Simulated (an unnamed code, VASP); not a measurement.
# Ge (amorphous Ge) in two plane-wave programs, part 2 of 3

One calculation is typed for both programs; each brings its own data sets. How far apart do they land? Of the first pair: The structure shown is the end of the unnamed-code relaxation below.

VASP 6.6.1 and the unnamed code.

So far. Step 3 (VASP: single point, PBE, relaxed atoms in a fixed cell …): The run ends at a pressure of 1.50 GPa, with forces up to 0.042 eV/Å.

### Step 6. VASP: single point, PBE, start cell, pair 2

Level of this step: PBE; plane waves and PAW (Ge_d) (VASP).

The same cell, functional, mesh and smearing now go to VASP, with its own data sets.

INCAR reads:

```
SYSTEM = Ge
PREC = Accurate
ENCUT = 410
EDIFF = 1E-06
NELM = 120
ISMEAR = -1
SIGMA = 0.025
LREAL = Auto
ALGO = Normal
GGA = PE
NBANDS = 528
LORBIT = 11
LWAVE = .FALSE.
LCHARG = .FALSE.
ISIF = 2
LASPH = .TRUE.
GGA_COMPAT = .FALSE.
EFERMI = MIDGAP
NCORE = 2
```

POSCAR reads:

```
Ge
1.0
   11.5224400000     -0.0546900000     -0.1433100000
   -0.0546900000     12.0867300000      0.0550000000
   -0.1433100000      0.0550000000     10.6848500000
Ge
65
Direct
    0.4932973323      0.8850089056      0.4820862203
    0.4021058092      0.4530840943      0.3779282029
    0.6327438379      0.2076380732      0.4988987609
    0.2876194898      0.8247394805      0.4659361692
    0.4979425387      0.9295637277      0.1735760577
    0.0525761195      0.2253816561      0.3026938790
    0.0132114420      0.0855604932      0.9395627926
    0.5182538020      0.3324441323      0.0541969728
    0.3705299911      0.1184299855      0.8606004767
    0.4074578445      0.4372429915      0.8917433955
    0.8532132447      0.9702361976      0.4196232047
    0.1953325937      0.2916824211      0.1490194603
    0.8142830393      0.7685784629      0.4151413531
    0.7362672120      0.3418486418      0.3551676232
    0.7909004925      0.0782387701      0.6309719666
    0.3227898019      0.2933963167      0.7318420202
    0.5269739879      0.8504513280      0.7062659578
    0.7546493744      0.0578238163      0.2431076236
    0.3870691613      0.1395879247      0.3492228291
    0.9392827026      0.4388810434      0.9715035912
    0.2141488364      0.1342801551      0.0109785595
    0.5699699710      0.1638884077      0.9363040692
    0.5720135435      0.5503665034      0.8282198724
    0.6466629845      0.4484288186      0.1877808006
    0.3927174704      0.3039688670      0.2270562575
    0.1007770741      0.6161583476      0.2358529744
    0.1203262226      0.4705930492      0.0845366414
    0.8514006501      0.2325894113      0.2148670135
    0.8822609556      0.4678307668      0.4383034039
    0.6732563991      0.4158112833      0.7076669073
    0.7282887708      0.2325838558      0.8027608204
    0.0956609809      0.3190434432      0.6970862282
    0.6038267103      0.7151910655      0.4454904746
    0.1454390842      0.0741717992      0.5865373333
    0.0423207497      0.7938486217      0.7523739980
    0.7343261724      0.8920896115      0.7238914309
    0.2109122612      0.5254539383      0.4129983921
    0.5277442307      0.5897491809      0.2822402580
    0.8593811320      0.7443866012      0.6381761697
    0.5678797499      0.0426192745      0.3623578044
    0.6617389528      0.6854784500      0.9835919545
    0.7708910287      0.8600334223      0.9448775186
    0.8287462258      0.5399829642      0.6381061558
    0.9968473014      0.4842262309      0.7601066692
    0.4976917999      0.7337784316      0.1206723911
    0.2569518609      0.5652509290      0.9475879371
    0.0750630635      0.3703936629      0.4664909321
    0.9906764128      0.1367609250      0.7161403282
    0.4975795983      0.3556376351      0.5748464473
    0.1335284146      0.7851875690      0.1118640543
    0.3085223701      0.0234713504      0.1796584338
    0.2072370076      0.8967169987      0.6610462197
    0.3596502793      0.9095668715      0.8269105606
    0.8961723221      0.6178937752      0.2853897151
    0.1512889264      0.6213709895      0.7587383830
    0.8748312088      0.2427661761      0.9853689964
    0.9866516717      0.8751377322      0.9564817921
    0.5040673343      0.6556990780      0.6456313790
    0.1754165312      0.9032807087      0.2869725363
    0.3155963916      0.7566724028      0.9975442928
    0.7975758078      0.5548795221      0.0898264566
    0.6553631097      0.0012968168      0.0503187936
    0.0515097723      0.0341759080      0.3862199460
    0.2650284581      0.2301887437      0.5030038650
    0.2900284379      0.6465120223      0.5790072686
```

KPOINTS reads:

```
Automatic mesh
0
Gamma
1 1 1
0 0 0
```

PAW data sets: Ge_d (PBE family, release 64).

Command:

```sh
mpirun -np 8 vasp_gam
```

Numbers of over 12 decimals in the logs are rounded to 6 here.

Output:

```text
[... set-up lines as in an earlier step ...]
 entering main loop
       N       E                     dE             d eps       ncg     rms          rms(c)
DAV:   1     0.176132403987E+05    0.17613E+05   -0.32399E+05  1096   0.488E+03
DAV:   2     0.414124505402E+04   -0.13472E+05   -0.12973E+05  1056   0.109E+03
DAV:   3     0.539252553804E+03   -0.36020E+04   -0.34563E+04  1056   0.304E+02
DAV:   4    -0.206387011896E+03   -0.74564E+03   -0.68281E+03  1184   0.131E+02
[...]
DAV:  17    -0.280599881189E+03   -0.91919E-05   -0.79564E-05  1160   0.308E-02    0.404E-03
DAV:  18    -0.280599881723E+03   -0.53400E-06   -0.10242E-05   952   0.238E-02    0.247E-03
DAV:  19    -0.280599881461E+03    0.26188E-06   -0.12641E-06   680   0.224E-02
   1 F= -.28059988E+03 E0= -.28059918E+03  d E =-.140338E-02
```

From OUTCAR (step 6):

```text
  Total       32.3787130     33.6204611     30.8139783      0.2663715      0.4197438     -0.6013796
  in kB       34.8690540     36.2063085     33.1839709      0.2868590      0.4520275     -0.6476335
  external PRESSURE =      34.7531112 kB  Pullay stress =       0.0000000 kB

 POSITION                                       TOTAL-FORCE (eV/Angst)
 -----------------------------------------------------------------------------------
      5.56650     10.69640      5.12900        -0.024126      0.164162     -0.068208
      4.55430      5.47510      4.00540         0.059009     -0.039531      0.125597
      7.20790      2.50250      5.25140         0.048201     -0.087354      0.069608
      3.20220      9.97830      4.98260        -0.029116     -0.037982     -0.162246
      5.66180     11.21770      1.83440        -0.091261     -0.086830      0.017422
      0.55010      2.73790      3.23910        -0.000634     -0.032867     -0.023893
      0.01290      1.08510     10.04190        -0.046741     -0.104867      0.128960
      5.94560      3.99280      0.52310         0.129786     -0.058316     -0.084548
      4.13960      1.45850      9.14880         0.014012     -0.033877     -0.156665
      4.54320      5.31160      9.49380        -0.089608     -0.078350     -0.033907
      9.71790     11.70340      4.41470        -0.017058     -0.035320      0.107447
      2.21340      3.52300      1.58030        -0.071490      0.070414     -0.042007
      9.28100      9.26790      4.36130         0.040180      0.023462     -0.161016
      8.41400      4.11110      3.70820        -0.117594     -0.054660      0.214171
[...]
-----------------------------------------------------------------------------------
    total drift:                                0.010847     -0.003467     -0.009938

  FREE ENERGIE OF THE ION-ELECTRON SYSTEM (eV)
  ---------------------------------------------------
  free  energy   TOTEN  =      -280.5998814610 eV

  energy  without entropy=     -280.5984780811  energy(sigma->0) =     -280.59917977

[... 1 part as in an earlier step ...]

[... 1 further part left out ...]
```

The run ends at a pressure of 3.48 GPa, with forces up to 0.25 eV/Å.

### Step 7. Comparison

What differs besides the data sets and the points named for the pairs above, as far as they apply: the cutoff is 420 eV in the unnamed code and 410 eV in VASP (PREC = Accurate, projectors in real space). Total energies have different zeros and are not compared.

Forces on 9 of the 65 atoms, those with the largest forces and the largest differences (eV/Å; atoms numbered as in POSCAR):

```
atom        unnamed x, y, z           VASP x, y, z
 Ge8  0.135, -0.057, -0.091  0.130, -0.058, -0.085
Ge14  -0.121, -0.060, 0.219  -0.118, -0.055, 0.214
Ge17   -0.032, 0.134, 0.208   -0.032, 0.134, 0.207
Ge19  -0.047, -0.103, 0.210  -0.046, -0.100, 0.202
Ge23    0.043, 0.116, 0.164    0.040, 0.113, 0.157
Ge40    0.158, 0.051, 0.096    0.150, 0.051, 0.098
Ge53    0.021, 0.003, 0.200    0.022, 0.003, 0.195
Ge61   0.147, 0.045, -0.142   0.141, 0.045, -0.137
Ge62   0.081, 0.066, -0.198   0.080, 0.066, -0.195
```

The forces differ by 2.8 meV/Å r.m.s., which is 3.4 % of the r.m.s. force of 0.084 eV/Å (both taken over all components).

### Step 8. The unnamed code: relaxation, PBE

The two programs are compared at the cell with which this relaxation starts, whose forces are those of its first step. The cell compared in this pair holds 1677.68 Å³, against 1487.75 Å³ for the pair before.

The structure compared here is the start of the unnamed-code relaxation; VASP solves that cell, so the two are compared at the walk's first step.

input.yaml reads:

```yaml
crystal:
  lattice:
    - [11.99326, -0.05692, -0.14917]
    - [-0.05692, 12.5806, 0.05725]
    - [-0.14917, 0.05725, 11.12144]
  atoms:
    - { symbol: Ge, position: [0.4933, 0.88501, 0.48209] }
    - { symbol: Ge, position: [0.40211, 0.45308, 0.37793] }
    - { symbol: Ge, position: [0.63274, 0.20764, 0.4989] }
    - { symbol: Ge, position: [0.28762, 0.82474, 0.46594] }
    - { symbol: Ge, position: [0.49794, 0.92956, 0.17358] }
    - { symbol: Ge, position: [0.05258, 0.22538, 0.30269] }
    - { symbol: Ge, position: [0.01321, 0.08556, 0.93956] }
    - { symbol: Ge, position: [0.51825, 0.33244, 0.0542] }
    - { symbol: Ge, position: [0.37053, 0.11843, 0.8606] }
    - { symbol: Ge, position: [0.40746, 0.43724, 0.89174] }
    - { symbol: Ge, position: [0.85321, 0.97024, 0.41962] }
    - { symbol: Ge, position: [0.19533, 0.29168, 0.14902] }
    - { symbol: Ge, position: [0.81428, 0.76858, 0.41514] }
    - { symbol: Ge, position: [0.73627, 0.34185, 0.35517] }
    - { symbol: Ge, position: [0.7909, 0.07824, 0.63097] }
    - { symbol: Ge, position: [0.32279, 0.2934, 0.73184] }
    - { symbol: Ge, position: [0.52697, 0.85045, 0.70627] }
    - { symbol: Ge, position: [0.75465, 0.05782, 0.24311] }
    - { symbol: Ge, position: [0.38707, 0.13959, 0.34922] }
    - { symbol: Ge, position: [0.93928, 0.43888, 0.9715] }
    - { symbol: Ge, position: [0.21415, 0.13428, 0.01098] }
    - { symbol: Ge, position: [0.56997, 0.16389, 0.9363] }
    - { symbol: Ge, position: [0.57201, 0.55037, 0.82822] }
    - { symbol: Ge, position: [0.64666, 0.44843, 0.18778] }
    - { symbol: Ge, position: [0.39272, 0.30397, 0.22706] }
    - { symbol: Ge, position: [0.10078, 0.61616, 0.23585] }
    - { symbol: Ge, position: [0.12033, 0.47059, 0.08454] }
    - { symbol: Ge, position: [0.8514, 0.23259, 0.21487] }
    - { symbol: Ge, position: [0.88226, 0.46783, 0.4383] }
    - { symbol: Ge, position: [0.67326, 0.41581, 0.70767] }
    - { symbol: Ge, position: [0.72829, 0.23258, 0.80276] }
    - { symbol: Ge, position: [0.09566, 0.31904, 0.69709] }
    - { symbol: Ge, position: [0.60383, 0.71519, 0.44549] }
    - { symbol: Ge, position: [0.14544, 0.07417, 0.58654] }
    - { symbol: Ge, position: [0.04232, 0.79385, 0.75237] }
    - { symbol: Ge, position: [0.73433, 0.89209, 0.72389] }
    - { symbol: Ge, position: [0.21091, 0.52545, 0.413] }
    - { symbol: Ge, position: [0.52774, 0.58975, 0.28224] }
    - { symbol: Ge, position: [0.85938, 0.74439, 0.63818] }
    - { symbol: Ge, position: [0.56788, 0.04262, 0.36236] }
    - { symbol: Ge, position: [0.66174, 0.68548, 0.98359] }
    - { symbol: Ge, position: [0.77089, 0.86003, 0.94488] }
    - { symbol: Ge, position: [0.82875, 0.53998, 0.63811] }
    - { symbol: Ge, position: [0.99685, 0.48423, 0.76011] }
    - { symbol: Ge, position: [0.49769, 0.73378, 0.12067] }
    - { symbol: Ge, position: [0.25695, 0.56525, 0.94759] }
    - { symbol: Ge, position: [0.07506, 0.37039, 0.46649] }
    - { symbol: Ge, position: [0.99068, 0.13676, 0.71614] }
    - { symbol: Ge, position: [0.49758, 0.35564, 0.57485] }
    - { symbol: Ge, position: [0.13353, 0.78519, 0.11186] }
    - { symbol: Ge, position: [0.30852, 0.02347, 0.17966] }
    - { symbol: Ge, position: [0.20724, 0.89672, 0.66105] }
    - { symbol: Ge, position: [0.35965, 0.90957, 0.82691] }
    - { symbol: Ge, position: [0.89617, 0.61789, 0.28539] }
    - { symbol: Ge, position: [0.15129, 0.62137, 0.75874] }
    - { symbol: Ge, position: [0.87483, 0.24277, 0.98537] }
    - { symbol: Ge, position: [0.98665, 0.87514, 0.95648] }
    - { symbol: Ge, position: [0.50407, 0.6557, 0.64563] }
    - { symbol: Ge, position: [0.17542, 0.90328, 0.28697] }
    - { symbol: Ge, position: [0.3156, 0.75667, 0.99754] }
    - { symbol: Ge, position: [0.79758, 0.55488, 0.08983] }
    - { symbol: Ge, position: [0.65536, 0.0013, 0.05032] }
    - { symbol: Ge, position: [0.05151, 0.03418, 0.38622] }
    - { symbol: Ge, position: [0.26503, 0.23019, 0.503] }
    - { symbol: Ge, position: [0.29003, 0.64651, 0.57901] }
kpoints:
  mp_grid: { grid: [1, 1, 1] }
hamiltonian:
  xc: pbe
  pseudopotentials: { kind: paw, paw: { folder: soft_1 } }
scf:
  occupations: { method: fermi_dirac, width: 0.025 }
output:
  forces: true
  eigenvalues: true
  stress: true
relax:
  f_tol: 0.05
  max_steps: 70
```

Command:

```sh
dft run input.yaml --threads 4 --pin off --max-ram 8192MiB --backend cpu --events-out ev --progress --plain --runs-dir out
```

Output:

```text
[...]
Crystal: 65 atoms, lattice volume = 1677.675 Å³
Basis set: ecut = 420 eV, 32749 PW (Γ), exchange–correlation on 162×180×150 points (8 copies of the dense FFT grid, shifted against one another)
Bands: 546, of which v1, the nominal top of the filled ones, is band 455 counted from 1 (454 counted from 0)
Symmetry: 1 space group operations
[...]
k-points: 1
[...]
- { symbol: Ge, position: [0.634894, 0.208310, 0.494280] }
    - { symbol: Ge, position: [0.286819, 0.826841, 0.468498] }
    - { symbol: Ge, position: [0.498533, 0.929843, 0.173511] }
    - { symbol: Ge, position: [0.053420, 0.225381, 0.303697] }
    - { symbol: Ge, position: [0.016295, 0.087560, 0.937212] }
    - { symbol: Ge, position: [0.515044, 0.335448, 0.055753] }
[...]
- { symbol: Ge, position: [0.655098, 0.00163997, 0.053031] }
    - { symbol: Ge, position: [0.052185, 0.033743, 0.386297] }
    - { symbol: Ge, position: [0.263496, 0.227597, 0.504207] }
    - { symbol: Ge, position: [0.288090, 0.647646, 0.576660] }
```

Wall time 2.2 min (4 threads of Arm Neoverse V1, shared host); peak memory 2.5 GiB.

(Part 2 of 3 ends here.)

[Lines on the potential files, build, host, timing and source positions are cut from VASP's logs without a mark.]

[Logs are printed without paths, hosts, clocks, repeated set-up lines and the standing remarks that a program may print on its own settings, such as how far it seeks lower states.]

[Hosts, paths, dates, database ids (printed as entryN), source tags and the programs' standing remarks are cut or masked in the printed files.]

[VASP runs that did not converge can be left out without a line of their own.]
